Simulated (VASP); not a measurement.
Input:

```
CELL_PARAMETERS angstrom
      0.00000     1.91303     1.90068
      1.86442     0.00000     1.90068
      1.86442     1.91303     0.00000
ATOMIC_POSITIONS crystal
  Ir 0.00000 0.00000 0.00000
```

These are PBE GGA, VASP's PBE PAW potentials (set 64) (plane waves; VASP) values and carry that method's errors. Settings: 400 eV cut-off, 15×15×15 Γ-centred mesh, first-order Methfessel-Paxton smearing of 0.10 eV, potentials Ir.

Unless said otherwise, spin-orbit coupling is left out, though it shifts the bands of the heavy elements here.

Question: Estimate the energy per atom (σ→0), pressure, band gap (on the k-mesh) with the smallest direct gap where there is one.

Answer: 
The band gap (on the k-mesh) is none (metal, semimetal or under 0.01 eV). The energy per atom (σ→0) is -8.769 eV/atom and the pressure is 28.52 GPa.

The compound is Ir in the fcc structure. The cell was not relaxed at this level, and the lattice is strained from cubic to face-centred orthorhombic.
